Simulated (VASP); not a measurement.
All values below come from PBEsol GGA, VASP's PBE PAW potentials (set 64) (plane waves; VASP 6.6.1).

VASP input:

### KPOINTS
```
Automatic mesh
0
Gamma
7 7 2
0 0 0
```

**POSCAR**
```
GaS
1
    3.5738341203     0.0000000000     0.0000000000
   -1.7869170601     3.0950313514     0.0000000000
   -0.0000000000     0.0000000000    16.0049512509
Ga S
4 4
Direct
  0.3333330000   0.6666670000   0.3259962852
  0.6666670000   0.3333330000   0.6740037148
  0.6666670000   0.3333330000   0.8259962852
  0.3333330000   0.6666670000   0.1740037148
  0.3333330000   0.6666670000   0.8934431416
  0.6666670000   0.3333330000   0.1065568584
  0.6666670000   0.3333330000   0.3934431416
  0.3333330000   0.6666670000   0.6065568584
```

### INCAR
```
SYSTEM=GaS
PREC=Accurate; ENCUT=400; LREAL=F
LASPH=T
EDIFF=1E-6; NELM=100; ALGO=Normal
LMAXMIX=4
ISMEAR=0; SIGMA=0.05
GGA=PS
IBRION=2; NSW=60; ISIF=3
EDIFFG=-0.02
LWAVE=F; LCHARG=F
```

POTCAR, in this order: Ga_d S (PBE.64 set). Program: vasp_std.

Task: What will the output report for the number of irreducible k-points (NKPTS), number of bands (NBANDS), largest plane-wave count, number of space-group operations, FFT grid (NGX, NGY, NGZ)?

Result: 
```
Property                                        Value
--------------------------------------  -------------
number of irreducible k-points (NKPTS)             16
number of bands (NBANDS)                           45
largest plane-wave count                         3238
number of space-group operations                   24
FFT grid (NGX, NGY, NGZ)                24 × 24 × 108
```

The structure comes from a computed database's GaS entry (P6_3/mmc); how it stands against other phases isn't given here. This run relaxes it. Symmetry was kept, so distortions that lower it aren't found. The start is the result of an earlier pass.
